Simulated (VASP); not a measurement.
Computed with PBE GGA, VASP's PBE PAW potentials (set 64) (plane waves; VASP).

Input for VASP

### INCAR
```
PSTRESS = 200   # kbar
IBRION = 2
LMAXMIX = 4   # l cut-off of mixed one-centre charges
NELM = 100
LCHARG = F
SYSTEM = Li2Se
GGA = PE   # PBE
SIGMA = 0.05   # width (eV)
EDIFF = 1E-6   # SCF stop (eV)
EDIFFG = -0.02   # ionic stop
LREAL = F   # projection in real space or not
LASPH = T
ALGO = Normal
ISMEAR = 0
ENCUT = 620
PREC = Accurate
NSW = 40
LWAVE = F
ISIF = 3
```

File POSCAR:
```
Li2Se
1.0
  0.0000000000   2.6993609528   2.6993609528
  2.6993609528   0.0000000000   2.6993609528
  2.6993609528   2.6993609528   0.0000000000
Li Se
2 1
Cart
  1.3496804764   1.3496804764   1.3496804764
  4.0490414292   4.0490414292   4.0490414292
  0.0000000000   0.0000000000   0.0000000000
```

### KPOINTS
```
Automatic mesh
0
Gamma
7 7 7
0 0 0
```

POTCAR, in this order: Li_sv Se (PBE.64 set). Program: vasp_std.

What VASP printed:

**OSZICAR**
```
       N       E                     dE             d eps       ncg     rms          rms(c)
DAV:   1     0.430565045921E+02    0.43057E+02   -0.67759E+03   400   0.139E+03
DAV:   2    -0.507451935298E+01   -0.48131E+02   -0.46350E+02   512   0.212E+02
DAV:   3    -0.104314556443E+02   -0.53569E+01   -0.53401E+01   688   0.579E+01
DAV:   4    -0.105818597937E+02   -0.15040E+00   -0.14988E+00   584   0.107E+01
DAV:   5    -0.105830418180E+02   -0.11820E-02   -0.11819E-02   576   0.966E-01    0.320E+00
DAV:   6    -0.104220525690E+02    0.16099E+00   -0.23663E-01   444   0.231E+00    0.209E+00
DAV:   7    -0.104028825555E+02    0.19170E-01   -0.15136E-01   566   0.204E+00    0.814E-01
DAV:   8    -0.104075728558E+02   -0.46903E-02   -0.16260E-02   494   0.955E-01    0.200E-01
DAV:   9    -0.104075794161E+02   -0.65604E-05   -0.55571E-04   550   0.162E-01    0.797E-02
DAV:  10    -0.104077065481E+02   -0.12713E-03   -0.22356E-04   432   0.113E-01    0.237E-02
DAV:  11    -0.104077091023E+02   -0.25541E-05   -0.11596E-05   566   0.308E-02    0.906E-03
DAV:  12    -0.104077119525E+02   -0.28502E-05   -0.20306E-06   444   0.130E-02    0.596E-03
DAV:  13    -0.104077121310E+02   -0.17849E-06   -0.19496E-07   252   0.444E-03
   1 F= -.54971378E+01 E0= -.54971378E+01  d E =-.549714E+01
```

**OUTCAR**
```
------------------------ aborting loop because EDIFF is reached ----------------------------------------
  FORCE on cell =-STRESS in cart. coord.  units (eV):
  Direction    XX          YY          ZZ          XY          YZ          ZX
  --------------------------------------------------------------------------------------
  Total        4.9316430      4.9316430      4.9316430      0.0000000     -0.0000000      0.0000000
  in kB      200.8580940    200.8580940    200.8580940      0.0000000     -0.0000000      0.0000000
  external PRESSURE =       0.8580940 kB  Pullay stress =     200.0000000 kB
  volume of cell :       39.34
      direct lattice vectors                 reciprocal lattice vectors
     0.000000000  2.699360953  2.699360953    -0.185229026  0.185229026  0.185229026
     2.699360953  0.000000000  2.699360953     0.185229026 -0.185229026  0.185229026
     2.699360953  2.699360953  0.000000000     0.185229026  0.185229026 -0.185229026
 POSITION                                       TOTAL-FORCE (eV/Angst)
 -----------------------------------------------------------------------------------
      1.34968      1.34968      1.34968         0.000000      0.000000      0.000000
      4.04904      4.04904      4.04904        -0.000000     -0.000000     -0.000000
      0.00000      0.00000      0.00000         0.000000     -0.000000      0.000000
 -----------------------------------------------------------------------------------
    total drift:                               -0.000000     -0.000000      0.000000
  FREE ENERGIE OF THE ION-ELECTRON SYSTEM (eV)
  ---------------------------------------------------
  free  energy   TOTEN  =       -10.4077121310 eV

  energy  without entropy=      -10.4077121310  energy(sigma->0) =      -10.40771213
  enthalpy is  TOTEN    =        -5.4971377577 eV   P V=        4.9105743733

 reached required accuracy - stopping structural energy minimisation
```
(Selected blocks of OUTCAR.)

The compound is Li2Se in the antifluorite structure. It was relaxed first under an external pressure of 20 GPa.
